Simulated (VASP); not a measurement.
Level of theory: optB86b-vdW, VASP's PBE PAW potentials (set 64) (plane waves; VASP).

The input files of a VASP run:

### POSCAR
```
ZrS2
1
    1.8287693424    -3.1675214384     0.0000000000
    1.8287693424     3.1675214384     0.0000000000
    0.0000000000     0.0000000000     5.8258452170
Zr S
1 2
Direct
  0.0000000000   0.0000000000   0.0000000000
  0.3333330000   0.6666670000   0.2501099565
  0.6666670000   0.3333330000   0.7498900435
```

**INCAR**
```
! general
SYSTEM   = ZrS2
PREC     = Accurate
ENCUT    = 520   ! plane-wave cut-off (eV)
LREAL    = F   ! projection in real space or not
LASPH    = T

! electronic loop
EDIFF    = 1E-7   ! SCF stop (eV)
NELM     = 100
ALGO     = Normal
LMAXMIX  = 4

! smearing
ISMEAR   = 0   ! Gaussian
SIGMA    = 0.05   ! width (eV)

! functional
GGA      = MK
LUSE_VDW = T
AGGAC    = 0.0
PARAM1   = 0.1234
PARAM2   = 1.0

! ions
IBRION   = 2   ! conjugate gradients
NSW      = 30   ! most ionic steps
ISIF     = 4   ! ions and shape, fixed volume
EDIFFG   = -0.01

! output
LWAVE    = F
LCHARG   = F
```

KPOINTS:
```
kpoints
0
gamma
 7 7 4
0 0 0
```

POTCAR, in this order: Zr_sv S (PBE.64 set). Program: vasp_std.

Problem. Predict the energy per atom (σ→0).

Solution. 
| Item | Result |
|---|---|
| energy per atom (σ→0) | -5.388 eV/atom |

**OSZICAR**
```
...
       N       E                     dE             d eps       ncg     rms          rms(c)
DAV:   1    -0.161656003517E+02   -0.18865E-03   -0.76839E-03   912   0.732E-01    0.594E-02
DAV:   2    -0.161654967397E+02    0.10361E-03   -0.54604E-04  1104   0.139E-01    0.362E-02
DAV:   3    -0.161654829074E+02    0.13832E-04   -0.43132E-05  1168   0.474E-02    0.171E-02
DAV:   4    -0.161654782505E+02    0.46569E-05   -0.79072E-06  1264   0.211E-02    0.753E-03
DAV:   5    -0.161654778678E+02    0.38276E-06   -0.14483E-06  1264   0.850E-03    0.272E-03
DAV:   6    -0.161654778965E+02   -0.28710E-07   -0.79673E-08   744   0.205E-03
   2 F= -.16165478E+02 E0= -.16165478E+02  d E =-.662261E-04
```

The compound is ZrS2 in the 1T layered structure. This run relaxes it. Symmetry was kept, so distortions that lower it aren't found.
